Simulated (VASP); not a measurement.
OSZICAR of a VASP run on ZnF₂ (rutile):

OSZICAR:
```
       N       E                     dE             d eps       ncg     rms          rms(c)
DAV:   1     0.663034668350E+03    0.66303E+03   -0.30827E+04  1512   0.264E+03
DAV:   2     0.516047466639E+02   -0.61143E+03   -0.58609E+03  1628   0.596E+02
DAV:   3    -0.239162391974E+02   -0.75521E+02   -0.74826E+02  1670   0.214E+02
DAV:   4    -0.257678140320E+02   -0.18516E+01   -0.18489E+01  1775   0.358E+01
DAV:   5    -0.257840698649E+02   -0.16256E-01   -0.16255E-01  1663   0.334E+00    0.155E+01
DAV:   6    -0.229843601986E+02    0.27997E+01   -0.83792E+00  2428   0.462E+01    0.957E+00
DAV:   7    -0.230976467125E+02   -0.11329E+00   -0.21877E+00  1537   0.108E+01    0.576E+00
DAV:   8    -0.231215306621E+02   -0.23884E-01   -0.64832E-01  2336   0.182E+01    0.177E+00
DAV:   9    -0.230657952924E+02    0.55735E-01   -0.18671E-01  2561   0.140E+01    0.284E-01
DAV:  10    -0.230697420350E+02   -0.39467E-02   -0.60903E-02  2259   0.338E+00    0.245E-01
DAV:  11    -0.230692529313E+02    0.48910E-03   -0.63513E-03  2284   0.155E+00    0.899E-02
DAV:  12    -0.230694061108E+02   -0.15318E-03   -0.19066E-03  1586   0.324E-01    0.480E-02
DAV:  13    -0.230693580321E+02    0.48079E-04   -0.15246E-04  2085   0.192E-01    0.869E-03
DAV:  14    -0.230693585304E+02   -0.49826E-06   -0.14592E-05  1873   0.116E-01    0.696E-03
DAV:  15    -0.230693583613E+02    0.16904E-06   -0.82606E-06  1792   0.603E-02
   1 F= -.18855328E+02 E0= -.18855328E+02  d E =-.188553E+02
```

Problem. Which electronic solver shows in the log?

Solution. It is blocked Davidson (ALGO = Normal, or the opening steps of other solvers). The INCAR had ALGO = Normal.

Problem. Can the final energy be trusted as converged?

Solution. The run converged. It stopped with EDIFF = 1E-6, NELM = 100, NSW = 40 and EDIFFG = -0.02 after 1 ionic step (PBE GGA, plane waves, VASP's PBE PAW potentials (set 64)).

The compound is ZnF2 in the rutile structure. This run relaxes it under an external pressure of 10 GPa (PSTRESS = 100), so the F and E0 of the last line are the enthalpy E + PV, -18.855 eV per cell. The energy itself is that of the last DAV line, -23.069 eV.
